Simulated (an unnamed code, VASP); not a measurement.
# Te2Mo in two plane-wave programs, part 2 of 2

One calculation is typed for both programs; each brings its own data sets. How far apart do they land? The cell is taken from a series of runs on this material, whose earlier steps may have relaxed, scaled, displaced or heated it; both programs get it as it stands.

VASP 6.6.1 and the unnamed code.

So far: Starting point; the unnamed code: zone-centre phonons, PBEsol.

## (3) VASP: zone-centre phonons, PBEsol

Level of this step: PBEsol, no spin polarisation; plane waves and PAW (Mo_sv, Te) (VASP).

The same cell, functional, mesh and smearing now go to VASP, with its own data sets.

Lines of VASP's logs that name or quote its potential files are left out.

Contents of INCAR:

```
SYSTEM = Te2Mo
PREC = Accurate
ENCUT = 500
EDIFF = 1E-08
NELM = 120
ISMEAR = 1
SIGMA = 0.2
LREAL = .FALSE.
ALGO = Normal
GGA = PS
NBANDS = 19
LASPH = .TRUE.
LORBIT = 11
LWAVE = .FALSE.
LCHARG = .FALSE.
ISIF = 2
IBRION = 8
GGA_COMPAT = .FALSE.
NELMDL = -8
KPAR = 2
```

Contents of POSCAR:

```
Te2Mo
1.0
    3.4981948836      0.0000000000      0.0000000000
   -1.7490974418      3.0295256366      0.0000000000
    0.0000000000      0.0000000000     30.4240000000
Mo Te
1 2
Direct
    0.0000000000      0.0000000000      0.3286878780
    0.3333333333      0.6666666667      0.3889337458
    0.6666666667      0.3333333333      0.2684420102
```

Contents of KPOINTS:

```
Automatic mesh
0
Gamma
15 15 1
0 0 0
```

The projector-augmented-wave data sets are Mo_sv and Te (PBE family, release 64).

Launch:

```bash
mpirun -np 2 vasp_std
```

Numbers of over 12 decimals in the logs are rounded to 6 here.

The program printed:

```text
[banner, memory and clock lines left out]
running    2 mpi-ranks, on    1 nodes
 distrk:  each k-point on    1 cores,    2 groups
 distr:  one band on    1 cores,    1 groups

 POSCAR found type information on POSCAR MoTe
 POSCAR found :  2 types and       3 ions
|                                                                             |
|               ----> ADVICE to this user running VASP <----                  |
|                                                                             |
|     You enforced a specific xc type in the INCAR file but a different       |
|     [... a line on the potential file left out ...]
|     I HOPE YOU KNOW WHAT YOU ARE DOING!                                     |
|                                                                             |

 LDA part: xc-table for (Slater+PW92), standard interpolation
 POSCAR, INCAR and KPOINTS ok, starting setup
 FFT: planning ... GRIDC
 FFT: planning ... GRID_SOFT
 FFT: planning ... GRID
 WAVECAR not read
 entering main loop
       N       E                     dE             d eps       ncg     rms          rms(c)
DAV:   1     0.130906638978E+03    0.13091E+03   -0.12041E+04  1458   0.970E+02
DAV:   2    -0.880782287431E+01   -0.13971E+03   -0.13740E+03  1426   0.194E+02
DAV:   3    -0.196151516541E+02   -0.10807E+02   -0.10691E+02  1450   0.468E+01
DAV:   4    -0.198443288927E+02   -0.22918E+00   -0.22842E+00  1561   0.699E+00
DAV:   5    -0.198467839285E+02   -0.24550E-02   -0.24544E-02  1450   0.790E-01
DAV:   6    -0.198468442246E+02   -0.60296E-04   -0.60295E-04  1560   0.100E-01
DAV:   7    -0.198468450643E+02   -0.83974E-06   -0.83963E-06  1445   0.118E-02
DAV:   8    -0.198468450893E+02   -0.24973E-07   -0.24550E-07  1579   0.156E-03    0.157E+01
DAV:   9    -0.193972219419E+02    0.44962E+00   -0.50320E+00  1055   0.125E+01    0.615E+00
DAV:  10    -0.194278410604E+02   -0.30619E-01   -0.59109E+00  1096   0.110E+01    0.472E+00
DAV:  11    -0.190899286403E+02    0.33791E+00   -0.17980E+00  1081   0.650E+00    0.143E+00
DAV:  12    -0.190939108431E+02   -0.39822E-02   -0.11376E-01  1242   0.179E+00    0.869E-01
DAV:  13    -0.190867980379E+02    0.71128E-02   -0.40042E-02  1127   0.114E+00    0.193E-01
DAV:  14    -0.190867832825E+02    0.14755E-04   -0.12013E-03  1331   0.205E-01    0.115E-01
[...]
DAV:  24    -0.190874461057E+02   -0.53470E-05   -0.16128E-07  1161   0.103E-03    0.144E-03
DAV:  25    -0.190874483823E+02   -0.22766E-05   -0.22538E-08  1055   0.481E-04    0.490E-04
DAV:  26    -0.190874498040E+02   -0.14216E-05   -0.14052E-08   975   0.439E-04    0.535E-04
DAV:  27    -0.190874504001E+02   -0.59614E-06   -0.29781E-09  1006   0.253E-04    0.315E-04
DAV:  28    -0.190874506050E+02   -0.20487E-06    0.98846E-10   900   0.140E-04    0.132E-04
DAV:  29    -0.190874506509E+02   -0.45964E-07    0.24649E-09   832   0.105E-04    0.645E-05
DAV:  30    -0.190874506669E+02   -0.15973E-07    0.28196E-09   724   0.359E-05    0.276E-05
DAV:  31    -0.190874506735E+02   -0.65857E-08    0.28683E-09   713   0.203E-05
   1 F= -.19087451E+02 E0= -.19088362E+02  d E =0.273521E-02
 Linear response reoptimize wavefunctions to high precision
DAV:   1    -0.190874506753E+02   -0.18090E-08    0.28904E-09   796   0.125E-05
DAV:   2    -0.190874506753E+02   -0.36380E-11    0.29033E-09   643   0.372E-06
DAV:   3    -0.190874506752E+02    0.67303E-10    0.28978E-09   632   0.177E-06
 Linear response DOF=           4
 Linear response progress:
  Degree of freedom:   1/  4
       N       E                     dE             d eps       ncg     rms          rms(c)
RMM:   1    -0.782214498665E+00   -0.78221E+00    0.41584E+00  2610   0.212E+01
RMM:   2    -0.580121700408E+00    0.20209E+00   -0.31073E-01  3688   0.380E+00    0.112E-01
RMM:   3    -0.580824373995E+00   -0.70267E-03   -0.54812E-03  4753   0.502E-01    0.575E-02
RMM:   4    -0.580244053022E+00    0.58032E-03   -0.46414E-04  5358   0.134E-01    0.230E-02
RMM:   5    -0.580075280205E+00    0.16877E-03   -0.84583E-05  5460   0.448E-02    0.461E-03
RMM:   6    -0.580114843996E+00   -0.39564E-04   -0.13762E-05  5248   0.158E-02    0.219E-03
RMM:   7    -0.580124508635E+00   -0.96646E-05   -0.52682E-06  5386   0.714E-03    0.118E-03
RMM:   8    -0.580140799390E+00   -0.16291E-04   -0.32899E-06  5048   0.392E-03    0.552E-04
RMM:   9    -0.580142805780E+00   -0.20064E-05   -0.60436E-07  5381   0.184E-03    0.725E-05
RMM:  10    -0.580142964317E+00   -0.15854E-06   -0.14495E-07  5930   0.945E-04    0.973E-05
RMM:  11    -0.580143537656E+00   -0.57334E-06   -0.23943E-07  5624   0.515E-04    0.702E-05
RMM:  12    -0.580144891172E+00   -0.13535E-05   -0.11661E-07  5079   0.371E-04    0.187E-05
RMM:  13    -0.580145102598E+00   -0.21143E-06   -0.93693E-08  5943   0.189E-04    0.683E-06
RMM:  14    -0.580145173205E+00   -0.70608E-07   -0.17889E-07  5802   0.103E-04    0.437E-06
RMM:  15    -0.580145237520E+00   -0.64315E-07   -0.67005E-08  5759   0.631E-05    0.231E-06
RMM:  16    -0.580145286417E+00   -0.48898E-07   -0.47414E-08  5688   0.390E-05    0.128E-06
RMM:  17    -0.580145295041E+00   -0.86240E-08   -0.14758E-08  5395   0.234E-05    0.158E-06
 first order change of Fermi-energy   0.38766E-03
 force on displaced ion       1 direction 1 :  -7.783   0.000   0.000
 Linear response progress:
  Degree of freedom:   2/  4
       N       E                     dE             d eps       ncg     rms          rms(c)
RMM:   1    -0.912877935472E+00   -0.91288E+00    0.48201E+00  1068   0.218E+01
RMM:   2    -0.720098209762E+00    0.19278E+00   -0.31655E-01  1574   0.367E+00    0.143E-01
RMM:   3    -0.720222273647E+00   -0.12406E-03   -0.51904E-03  1947   0.495E-01    0.793E-02
RMM:   4    -0.719429217396E+00    0.79306E-03   -0.45863E-04  2250   0.145E-01    0.452E-02
RMM:   5    -0.719104638512E+00    0.32458E-03   -0.80771E-05  2161   0.506E-02    0.156E-02
RMM:   6    -0.719103167046E+00    0.14715E-05   -0.21478E-05  2168   0.205E-02    0.635E-03
RMM:   7    -0.719120803945E+00   -0.17637E-04   -0.51451E-06  2011   0.107E-02    0.393E-03
RMM:   8    -0.719132824666E+00   -0.12021E-04   -0.40441E-08  2129   0.476E-03    0.249E-03
RMM:   9    -0.719134538924E+00   -0.17143E-05    0.64198E-08  2371   0.190E-03    0.159E-03
RMM:  10    -0.719135068134E+00   -0.52921E-06    0.14557E-08  2079   0.146E-03    0.194E-04
RMM:  11    -0.719136095109E+00   -0.10270E-05   -0.13648E-07  2151   0.668E-04    0.754E-05
RMM:  12    -0.719136932811E+00   -0.83770E-06   -0.27702E-07  2171   0.393E-04    0.545E-05
RMM:  13    -0.719137765346E+00   -0.83254E-06    0.13169E-07  2127   0.329E-04    0.327E-05
RMM:  14    -0.719137753253E+00    0.12094E-07    0.13161E-07  2068   0.214E-04    0.391E-05
RMM:  15    -0.719137357514E+00    0.39574E-06   -0.68480E-08  2043   0.160E-04    0.922E-06
RMM:  16    -0.719137495732E+00   -0.13822E-06   -0.30004E-08  2036   0.688E-05    0.120E-05
RMM:  17    -0.719137467986E+00    0.27746E-07   -0.28389E-08  2021   0.372E-05    0.482E-06
RMM:  18    -0.719137574468E+00   -0.10648E-06   -0.60260E-10  2170   0.260E-05    0.144E-06
RMM:  19    -0.719137558100E+00    0.16368E-07    0.12275E-08  1954   0.128E-05    0.136E-06
RMM:  20    -0.719137576890E+00   -0.18790E-07    0.64161E-09  2024   0.985E-06    0.867E-07
RMM:  21    -0.719137580906E+00   -0.40154E-08    0.12942E-08  1883   0.541E-06    0.633E-07
 first order change of Fermi-energy  -0.29219E-02
 force on displaced ion       1 direction 3 :  -0.000   0.000 -16.339
 Linear response progress:
  Degree of freedom:   3/  4
       N       E                     dE             d eps       ncg     rms          rms(c)
RMM:   1    -0.402003108298E-01   -0.40200E-01   -0.11073E-02 10626   0.924E-01
RMM:   2    -0.367838444598E-01    0.34165E-02   -0.40846E-03  7356   0.303E-01    0.698E-02
RMM:   3    -0.368457345338E-01   -0.61890E-04   -0.28900E-04  7342   0.758E-02    0.401E-02
RMM:   4    -0.368519761779E-01   -0.62416E-05   -0.23349E-05  7618   0.238E-02    0.249E-02
RMM:   5    -0.368630371461E-01   -0.11061E-04   -0.10192E-05  7166   0.160E-02    0.269E-03
RMM:   6    -0.368566088417E-01    0.64283E-05   -0.81843E-09  7893   0.421E-03    0.847E-04
RMM:   7    -0.368536056410E-01    0.30032E-05    0.23134E-09  7801   0.108E-03    0.605E-04
RMM:   8    -0.368531625307E-01    0.44311E-06   -0.55714E-09  7300   0.440E-04    0.445E-04
RMM:   9    -0.368529038713E-01    0.25866E-06   -0.11079E-08  7284   0.241E-04    0.801E-05
RMM:  10    -0.368528897349E-01    0.14136E-07   -0.10145E-08  8338   0.734E-05    0.417E-05
RMM:  11    -0.368528895237E-01    0.21112E-09   -0.34009E-09  7565   0.203E-05    0.839E-06
 first order change of Fermi-energy   0.14340E-03
 force on displaced ion       2 direction 1 :  -4.913   0.001  -0.000
 Linear response progress:
  Degree of freedom:   4/  4
       N       E                     dE             d eps       ncg     rms          rms(c)
RMM:   1    -0.915913866331E-01   -0.91591E-01    0.20217E-02  2504   0.110E+00
RMM:   2    -0.869273416865E-01    0.46640E-02   -0.62811E-03  1765   0.363E-01    0.186E-01
RMM:   3    -0.868787797080E-01    0.48562E-04   -0.10290E-03  1603   0.173E-01    0.172E-01
RMM:   4    -0.868177292841E-01    0.61050E-04   -0.20515E-04  1607   0.825E-02    0.109E-01
RMM:   5    -0.868639882893E-01   -0.46259E-04   -0.10951E-04  1606   0.599E-02    0.934E-02
RMM:   6    -0.868460035175E-01    0.17985E-04   -0.89439E-05  1596   0.572E-02    0.895E-03
RMM:   7    -0.868476308579E-01   -0.16273E-05   -0.85054E-06  1810   0.151E-02    0.842E-03
RMM:   8    -0.868466550973E-01    0.97576E-06   -0.46858E-07  1739   0.341E-03    0.547E-03
RMM:   9    -0.868473244013E-01   -0.66930E-06   -0.91045E-08  1826   0.124E-03    0.283E-03
RMM:  10    -0.868484070609E-01   -0.10827E-05   -0.61622E-08  1657   0.155E-03    0.671E-04
RMM:  11    -0.868487783366E-01   -0.37128E-06   -0.51473E-09  1698   0.393E-04    0.464E-04
RMM:  12    -0.868503128509E-01   -0.15345E-05   -0.20873E-08  1726   0.439E-04    0.637E-04
RMM:  13    -0.868516503454E-01   -0.13375E-05   -0.30346E-08  1840   0.239E-04    0.219E-04
RMM:  14    -0.868521954413E-01   -0.54510E-06   -0.68625E-08  1784   0.142E-04    0.371E-04
RMM:  15    -0.868524422627E-01   -0.24682E-06   -0.88206E-09  1883   0.122E-04    0.351E-05
RMM:  16    -0.868524883099E-01   -0.46047E-07   -0.58026E-08  1954   0.684E-05    0.104E-04
RMM:  17    -0.868525789811E-01   -0.90671E-07   -0.20859E-08  1869   0.569E-05    0.360E-05
RMM:  18    -0.868525696561E-01    0.93251E-08   -0.11849E-08  1875   0.428E-05    0.141E-05
 first order change of Fermi-energy  -0.19029E+00
 force on displaced ion       2 direction 3 :  -0.000  -0.000 -10.122
 Linear response finished
```

Parts of OUTCAR (step 3):

```text
ion  position               nearest neighbor table
   1  0.000  0.000  0.329-   3 2.73   2 2.73   3 2.73   2 2.73   3 2.73   2 2.73
   2  0.333  0.667  0.389-   1 2.73   1 2.73   1 2.73
   3  0.667  0.333  0.268-   1 2.73   1 2.73   1 2.73

  LATTYP: Found a hexagonal cell.
 ALAT       =     3.4981948836
 C/A-ratio  =     8.6970569143

 Subroutine GETGRP returns: Found 12 space group operations
 (whereof  6 operations were pure point group operations)

The static configuration has the point symmetry C_3v.
 The point group associated with its full space group is D_3d.

 Found     27 irreducible k-points:

   k-points           NKPTS =     27   k-points in BZ     NKDIM =     27   number of bands    NBANDS=     19

   dimension x,y,z NGX =    28 NGY =   28 NGZ =  224
   dimension x,y,z NGXF=    56 NGYF=   56 NGZF=  448

   ENCUT  =  500.0 eV  36.75 Ry    6.06 a.u.   6.38  6.38 55.47*2*pi/ulx,y,z

   NELECT =      26.0000    total number of electrons

 k-points in reciprocal lattice and weights: Automatic mesh
   0.00000000  0.00000000  0.00000000       0.004
   0.06666667  0.00000000  0.00000000       0.027
   0.13333333 -0.00000000  0.00000000       0.027
   0.20000000  0.00000000  0.00000000       0.027
   0.26666667 -0.00000000  0.00000000       0.027
   0.33333333  0.00000000  0.00000000       0.027
   0.40000000  0.00000000  0.00000000       0.027
   0.46666667 -0.00000000  0.00000000       0.027
   0.06666667  0.06666667  0.00000000       0.027
[...]
0.33333333  0.26666667  0.00000000       0.053
   0.33333333  0.33333333  0.00000000       0.009

 average (electrostatic) potential at core
       1 -83.1475       2 -95.8845       3 -95.8845

  Total       -1.0952408     -1.0952408      0.0897903     -0.0000000     -0.0000000      0.0000000
  in kB       -5.4423348     -5.4423348      0.4461749     -0.0000000     -0.0000000      0.0000000
  external PRESSURE =      -3.4794982 kB  Pullay stress =       0.0000000 kB

  energy-cutoff  :      500.00
  volume of cell :      322.43
      direct lattice vectors                 reciprocal lattice vectors
     3.498194884  0.000000000  0.000000000     0.285861718  0.165042340  0.000000000
    -1.749097442  3.029525637  0.000000000     0.000000000  0.330084680  0.000000000
     0.000000000  0.000000000 30.424000000     0.000000000  0.000000000  0.032868788

 POSITION                                       TOTAL-FORCE (eV/Angst)
 -----------------------------------------------------------------------------------
      0.00000      0.00000     10.00000        -0.000000     -0.000000      0.000000
     -0.00000      2.01968     11.83292        -0.000000     -0.000000      0.026619
      1.74910      1.00984      8.16708         0.000000      0.000000     -0.026619
 -----------------------------------------------------------------------------------
    total drift:                                0.000000      0.000000      0.000036

 Eigenvectors and eigenvalues of the dynamical matrix
 ----------------------------------------------------

   1 f  =    7.565369 THz    47.534614 2PiTHz  252.353539 cm-1    31.287837 meV
             X         Y         Z           dx          dy          dz
      0.000000  0.000000 10.000000     0.000000   -0.000000   -0.852762
     -0.000000  2.019684 11.832920    -0.000000    0.000000    0.369321
      1.749097  1.009842  8.167080    -0.000000    0.000000    0.369321

   2 f  =    5.223041 THz    32.817336 2PiTHz  174.221901 cm-1    21.600753 meV
             X         Y         Z           dx          dy          dz
      0.000000  0.000000 10.000000    -0.000102   -0.852494   -0.000000
     -0.000000  2.019684 11.832920     0.000044    0.369631    0.000000
      1.749097  1.009842  8.167080     0.000044    0.369631   -0.000000

   3 f  =    5.223041 THz    32.817336 2PiTHz  174.221901 cm-1    21.600753 meV
             X         Y         Z           dx          dy          dz
      0.000000  0.000000 10.000000     0.852494   -0.000102    0.000000
     -0.000000  2.019684 11.832920    -0.369631    0.000044    0.000000
      1.749097  1.009842  8.167080    -0.369631    0.000044   -0.000000

   4 f  =    4.812710 THz    30.239148 2PiTHz  160.534721 cm-1    19.903760 meV
             X         Y         Z           dx          dy          dz
      0.000000  0.000000 10.000000    -0.000000    0.000000    0.000000
     -0.000000  2.019684 11.832920     0.000000   -0.000000    0.707107
      1.749097  1.009842  8.167080    -0.000000    0.000000   -0.707107

   5 f  =    3.371193 THz    21.181827 2PiTHz  112.450879 cm-1    13.942126 meV
             X         Y         Z           dx          dy          dz
      0.000000  0.000000 10.000000    -0.000000   -0.000000    0.000000
     -0.000000  2.019684 11.832920     0.000021    0.707107    0.000000
      1.749097  1.009842  8.167080    -0.000021   -0.707107   -0.000000

   6 f  =    3.371193 THz    21.181827 2PiTHz  112.450879 cm-1    13.942126 meV
             X         Y         Z           dx          dy          dz
      0.000000  0.000000 10.000000    -0.000000   -0.000000   -0.000000
     -0.000000  2.019684 11.832920    -0.707107    0.000021   -0.000000
      1.749097  1.009842  8.167080     0.707107   -0.000021   -0.000000

   7 f/i=    0.000177 THz     0.001112 2PiTHz    0.005901 cm-1     0.000732 meV
             X         Y         Z           dx          dy          dz
      0.000000  0.000000 10.000000    -0.240831    0.463956    0.000000
     -0.000000  2.019684 11.832920    -0.277718    0.535019    0.000000
      1.749097  1.009842  8.167080    -0.277718    0.535019    0.000000

   8 f/i=    0.000177 THz     0.001112 2PiTHz    0.005901 cm-1     0.000732 meV
             X         Y         Z           dx          dy          dz
      0.000000  0.000000 10.000000    -0.463956   -0.240831    0.000000
     -0.000000  2.019684 11.832920    -0.535019   -0.277718    0.000000
      1.749097  1.009842  8.167080    -0.535019   -0.277718    0.000000

   9 f/i=    0.003632 THz     0.022823 2PiTHz    0.121162 cm-1     0.015022 meV
             X         Y         Z           dx          dy          dz
      0.000000  0.000000 10.000000     0.000000    0.000000    0.522299
     -0.000000  2.019684 11.832920     0.000000    0.000000    0.602994
      1.749097  1.009842  8.167080     0.000000    0.000000    0.602994

 ELASTIC MODULI CONTR FROM IONIC RELAXATION (kBar)
 Direction    XX          YY          ZZ          XY          YZ          ZX
 --------------------------------------------------------------------------------
 XX        -102.9497    -60.8375   -181.6439      0.0000     65.3662     -0.0000
 YY         -60.8375   -102.9497   -181.6439      0.0000    -65.3662     -0.0000
 ZZ        -181.6439   -181.6439   -402.8947      0.0000      0.0000     -0.0000
 XY           0.0000      0.0000      0.0000    -21.0561      0.0000     57.5231
 YZ          65.3662    -65.3662      0.0000      0.0000   -202.9222     -0.0000
 ZX          -0.0000     -0.0000     -0.0000     57.5231     -0.0000   -157.1477
 --------------------------------------------------------------------------------
```

This run has no spin polarisation, so a moment on Mo, if there is one, isn't seen.

## (4) Differences

Known differences besides the potentials themselves: the unnamed code cuts the interaction across the vacuum, VASP repeats the sheet without a dipole correction; the data sets hold 46 valence electrons in the unnamed code (on its PAW soft_1 files) and 26 in VASP; the cutoff is 420 eV in the unnamed code and 500 eV in VASP; the unnamed code makes its cores anew for this functional, VASP keeps those of its PBE data sets. Total energies have different zeros and are not compared.

The two programs side by side:

| quantity | unnamed code | VASP | difference |
| --- | --- | --- | --- |
| optical mode 1 to 2 (cm⁻¹) | 112.5 | 112.5 | +0.00 % |
| optical mode 3 (cm⁻¹) | 160.0 | 160.5 | -0.33 % |
| optical mode 4 to 5 (cm⁻¹) | 174.2 | 174.2 | -0.01 % |
| optical mode 6 (cm⁻¹) | 251.5 | 252.4 | -0.35 % |

Modes are paired by rising frequency, not by their patterns, so a pair may set unlike modes beside each other; they are those without the splitting of longitudinal modes. Where the cell holds vacuum, a pressure given here is an average over it and none of the material.

## (5) Summary of results

| Quantity | Value |
| --- | --- |
| r.m.s. difference of the optical zone-centre modes, each program's sorted by frequency (zone-centre phonons, PBEsol) | 0.42 cm⁻¹ |

In words: The r.m.s. difference of the optical zone-centre modes, each program's sorted by frequency is 0.42 cm⁻¹ (zone-centre phonons, PBEsol). The data sets hold unlike numbers of valence electrons (46 in the unnamed code and 26 in VASP), so part of the differences may come from the potentials. How closely two codes agree says nothing of how well the functional describes the real material.

[Lines on the potential files, build, host, timing and source positions are cut from VASP's logs without a mark.]

[Logs are printed without paths, hosts, clocks, repeated set-up lines and the standing remarks that a program may print on its own settings, such as how far it seeks lower states.]

[Hosts, paths, dates, database ids (printed as entryN), source tags and the programs' standing remarks are cut or masked in the printed files.]

[VASP runs that did not converge can be left out without a line of their own.]
